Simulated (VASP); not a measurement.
All values below come from HSE06 screened hybrid, VASP's PBE PAW potentials (set 64) (plane waves; VASP 6.6.1).

A VASP calculation is set up with these files.

POSCAR:
```
SeSi63
1
   10.9370747000     0.0000000000     0.0000000000
    0.0000000000    10.9370747000     0.0000000000
    0.0000000000     0.0000000000    10.9370747000
Si Se
63 1
Direct
  0.4999865826   0.9997748834   0.0005906456
  0.6252701485   0.1253383244   0.1257154238
  0.7498986033   0.2504213588   0.0017321664
  0.8748171667   0.3747375831   0.1254873968
  0.7499264415   0.0001813226   0.2497918950
  0.8745314829   0.1255449002   0.3746822719
  0.0000081310   0.9996702762   0.0003894299
  0.1254329451   0.1253952903   0.1254493833
  0.2502143150   0.2505462292   0.0000364489
  0.3750075817   0.3749582763   0.1250167149
  0.5000043611   0.4996177346   0.0007620158
  0.6251747678   0.6252089274   0.1248079069
  0.7498963922   0.7502814004   0.9999075522
  0.8746851706   0.8746606494   0.1253885362
  0.2501867153   0.9991720065   0.2498106985
  0.3749454308   0.1251871064   0.3749310244
  0.4992430841   0.2494991508   0.2483779390
  0.6365500052   0.3644026937   0.3638549213
  0.7515314578   0.5009336396   0.2479693274
  0.8751615742   0.6253180167   0.3749147155
  0.5000411142   0.9995581784   0.5005298905
  0.6251426364   0.1248466297   0.6252048619
  0.7513378656   0.2492884085   0.5018434392
  0.8755112237   0.3748113913   0.6253193859
  0.7497110831   0.9987577378   0.7493265070
  0.8744265473   0.1254452135   0.8745503561
  0.9999201600   0.4998713501   0.0006709165
  0.1252951863   0.6253175606   0.1255399450
  0.2499968872   0.7504404085   0.0016649953
  0.3747268093   0.8750258429   0.1254119871
  0.9994655586   0.2505438923   0.2497763411
  0.1250174681   0.3749064205   0.3749227347
  0.2487131697   0.4986078153   0.2481220390
  0.3637361415   0.6368200301   0.3634319481
  0.5012653212   0.7521047550   0.2478572173
  0.6252379627   0.8750888507   0.3749993382
  0.9998619509   0.9996259554   0.5002673525
  0.1253581735   0.1252460618   0.6252669596
  0.2486329089   0.2492417931   0.4997286832
  0.3629335017   0.3635489523   0.6374317072
  0.6361431669   0.6360838135   0.6366236592
  0.7511537512   0.7516107459   0.4997789482
  0.8745872090   0.8746623950   0.6252936389
  0.2501821873   0.0003025671   0.7494453655
  0.3746825622   0.1254661141   0.8746809431
  0.5012751097   0.2491808095   0.7509801918
  0.6253271489   0.3746719771   0.8756551957
  0.7514134998   0.4981440171   0.7510268345
  0.8745995835   0.6253748755   0.8746533242
  0.0006967999   0.7503577155   0.2497375973
  0.1253512334   0.8748353360   0.3746651335
  0.0000699840   0.4995700394   0.5005462274
  0.1247107820   0.6252555739   0.6252009145
  0.2485508585   0.7520379136   0.5017005411
  0.3749388569   0.8752557552   0.6251884523
  0.0009979121   0.2504975146   0.7494529772
  0.1252327596   0.3747366263   0.8750168631
  0.2481919212   0.5010931297   0.7513361110
  0.3746453466   0.6254100846   0.8755891197
  0.4988435540   0.7518401993   0.7510218250
  0.6253079986   0.8747023418   0.8747783024
  0.9991794738   0.7502924260   0.7493512569
  0.1254304287   0.8745429478   0.8745969838
  0.4995238445   0.4981920642   0.5029025749
```

File KPOINTS:
```
kpoints
0
gamma
 1 1 1
```

**INCAR**
```
! general
SYSTEM   = SeSi63
PREC     = Normal
ENCUT    = 400   ! plane-wave cut-off (eV)
LREAL    = Auto
LASPH    = .True.
ISYM     = 0
NELECT   = 260.0

! electronic loop
EDIFF    = 1E-5   ! SCF stop (eV)
NELM     = 50
NELMIN   = 4
ALGO     = Normal
LMAXMIX  = 4

! smearing
ISMEAR   = 0   ! Gaussian
SIGMA    = 0.05   ! width (eV)

! functional
GGA      = PE
LHFCALC  = .True.
AEXX     = 0.25
HFSCREEN = 0.2   ! 1/Angstrom
PRECFOCK = Fast

! ions
ISIF     = 0

! output
LWAVE    = .False.
LCHARG   = .False.
```

POTCAR, in this order: Si Se (PBE.64 set). Program: vasp_gam. Read from the step before: WAVECAR.

The resulting files:

### OSZICAR
```
       N       E                     dE             d eps       ncg     rms          rms(c)
DAV:   1    -0.381462445529E+03   -0.38146E+03   -0.12610E+01   330   0.795E+00    0.193E+01
DAV:   2    -0.381592560087E+03   -0.13011E+00   -0.31065E-01   372   0.120E+00    0.126E+01
DAV:   3    -0.381577492857E+03    0.15067E-01   -0.22363E-02   360   0.267E-01    0.749E+00
DAV:   4    -0.381570306859E+03    0.71860E-02   -0.79284E-03   360   0.148E-01    0.432E+00
DAV:   5    -0.381568297512E+03    0.20093E-02   -0.28195E-03   369   0.750E-02    0.247E+00
DAV:   6    -0.381567729660E+03    0.56785E-03   -0.12901E-03   360   0.387E-02    0.141E+00
DAV:   7    -0.381567602729E+03    0.12693E-03   -0.75697E-04   369   0.258E-02    0.804E-01
DAV:   8    -0.381567594076E+03    0.86530E-05   -0.43385E-04   360   0.187E-02    0.456E-01
DAV:   9    -0.381567608539E+03   -0.14463E-04   -0.23300E-04   360   0.135E-02    0.259E-01
DAV:  10    -0.381567620244E+03   -0.11705E-04   -0.11572E-04   243   0.995E-03    0.151E-01
DAV:  11    -0.381567627013E+03   -0.67689E-05   -0.60227E-05   207   0.852E-03
   1 F= -.38156763E+03 E0= -.38156713E+03  d E =-.100240E-02
```

**OUTCAR**
```
------------------------ aborting loop because EDIFF is reached ----------------------------------------
  volume of cell :     1308.29
      direct lattice vectors                 reciprocal lattice vectors
    10.937074700  0.000000000  0.000000000     0.091432127  0.000000000  0.000000000
     0.000000000 10.937074700  0.000000000     0.000000000  0.091432127  0.000000000
     0.000000000  0.000000000 10.937074700     0.000000000  0.000000000  0.091432127
 POSITION                                       TOTAL-FORCE (eV/Angst)
 -----------------------------------------------------------------------------------
      5.46839     10.93461      0.00646         0.053868     -0.051051      0.110578
      6.83863      1.37083      1.37496        -0.017754     -0.014034     -0.009561
      8.20170      2.73888      0.01894        -0.100645      0.060515      0.131835
      9.56794      4.09853      1.37247         0.016163      0.014764      0.004760
      8.20200      0.00198      2.73199        -0.097050     -0.076699     -0.118535
      9.56482      1.37309      4.09793         0.010465     -0.003680      0.005465
      0.00009     10.93347      0.00426         0.078088     -0.043937      0.093293
      1.37187      1.37146      1.37205        -0.019770     -0.024402     -0.018120
      2.73661      2.74024      0.00040        -0.093156      0.054023      0.142985
      4.10149      4.10095      1.36732         0.039597      0.008524      0.003106
      5.46859      5.46436      0.00833         0.104835     -0.062434      0.148624
      6.83758      6.83796      1.36503        -0.024006     -0.030697      0.007308
      8.20167      8.20588     10.93606        -0.094881      0.059055      0.143391
      9.56650      9.56623      1.37138         0.025385      0.015674     -0.012723
      2.73631     10.92802      2.73220        -0.090839     -0.055763     -0.120114
      4.10081      1.36918      4.10065        -0.000167     -0.000893     -0.009555
      5.46026      2.72879      2.71653         0.127595      0.071720     -0.132170
      6.96199      3.98550      3.97951        -0.136799      0.048841     -0.043607
      8.21956      5.47875      2.71206        -0.114302     -0.073982     -0.140205
      9.57171      6.83915      4.10047        -0.013116      0.011973     -0.012500
      5.46899     10.93224      5.47433         0.102921     -0.077853      0.131740
      6.83723      1.36546      6.83791        -0.019309      0.004353      0.003177
      8.21744      2.72649      5.48870        -0.105262      0.064218      0.169879
      9.57553      4.09934      6.83916        -0.011623      0.000735      0.009011
      8.19965     10.92349      8.19544        -0.102650     -0.065083     -0.113548
      9.56367      1.37200      9.56502         0.017951     -0.012028      0.024318
     10.93620      5.46713      0.00734         0.090521     -0.026798      0.116090
      1.37036      6.83914      1.37304        -0.022940     -0.027125     -0.003333
      2.73423      8.20762      0.01821        -0.090155      0.069838      0.124366
      4.09842      9.57022      1.37164         0.042293      0.014567     -0.011242
     10.93123      2.74022      2.73182         0.126049      0.057378     -0.116468
      1.36733      4.10038      4.10056         0.014806      0.000652      0.018278
      2.72019      5.45331      2.71373        -0.126672     -0.048284     -0.163356
      3.97821      6.96495      3.97488         0.073751     -0.043736     -0.016097
      5.48238      8.22583      2.71083         0.076331      0.076887     -0.143174
      6.83827      9.57091      4.10140        -0.013470     -0.007744      0.016882
     10.93556     10.93298      5.47146         0.089183     -0.055279      0.058665
      1.37105      1.36983      6.83859        -0.005596     -0.002615      0.006190
      2.71932      2.72598      5.46557        -0.113513      0.057414      0.138285
      3.96943      3.97616      6.97164         0.050796      0.070709     -0.077747
      6.95755      6.95690      6.96280        -0.111280     -0.001370     -0.050888
      8.21542      8.22042      5.46612        -0.110294      0.078863      0.123022
      9.56543      9.56625      6.83888         0.010768      0.000214      0.002961
      2.73626      0.00331      8.19674        -0.090152     -0.081833     -0.108322
      4.09793      1.37223      9.56645         0.020620     -0.012345      0.008349
      5.48248      2.72531      8.21353         0.126912      0.084586     -0.145649
      6.83925      4.09782      9.57711        -0.012466      0.000392      0.005853
      8.21827      5.44824      8.21404        -0.124072     -0.089598     -0.145480
      9.56556      6.83977      9.56615         0.009142     -0.002249      0.001570
      0.00762      8.20672      2.73140         0.092035      0.058085     -0.119625
      1.37098      9.56814      4.09774        -0.015243      0.004494      0.028673
      0.00077      5.46383      5.47451         0.121180     -0.062915      0.136337
      1.36397      6.83847      6.83787         0.022126     -0.021657     -0.000850
      2.71842      8.22509      5.48714        -0.135359      0.100242      0.136095
      4.10073      9.57274      6.83773         0.041607     -0.013974      0.006367
      0.01091      2.73971      8.19682         0.097868      0.067530     -0.118561
      1.36968      4.09852      9.57012        -0.007428      0.014492      0.001013
      2.71449      5.48049      8.21742        -0.089867     -0.080380     -0.140520
      4.09752      6.84016      9.57638         0.005130      0.014407      0.008072
      5.45589      8.22293      8.21398         0.116392      0.047673     -0.153624
      6.83904      9.56668      9.56752        -0.016176      0.007166      0.008673
     10.92810      8.20600      8.19571         0.129487      0.053955     -0.114773
      1.37184      9.56494      9.56553        -0.014178      0.016707      0.033398
      5.46333      5.44876      5.50028         0.206327     -0.140209      0.251738
 -----------------------------------------------------------------------------------
    total drift:                               -0.039489     -0.009933      0.022398
  FREE ENERGIE OF THE ION-ELECTRON SYSTEM (eV)
  ---------------------------------------------------
  free  energy   TOTEN  =      -381.5676270126 eV

  energy  without entropy=     -381.5666246122  energy(sigma->0) =     -381.56712581

  exchange ACFDT corr.  =         0.00000000  see jH, gK, PRB 81, 115126
```
(Selected blocks of OUTCAR.)

The cell is charged, with a uniform compensating background. The supercell is sampled at Γ alone, which is coarse: total energies, pressure and levels can be off, energies of defects by several tenths of an eV.

The cell is a supercell with a defect, built from Si (diamond): Se_Si, charge -2. Selenium is a double donor in silicon, so the two added electrons go into states derived from the conduction band, not into a deep defect level: this is a hypothetical charge state, and its energy and forces depend on that band filling. The cell's shape comes from a PBE relaxation. The run is not spin-polarised, so no state with unpaired spins was tried.
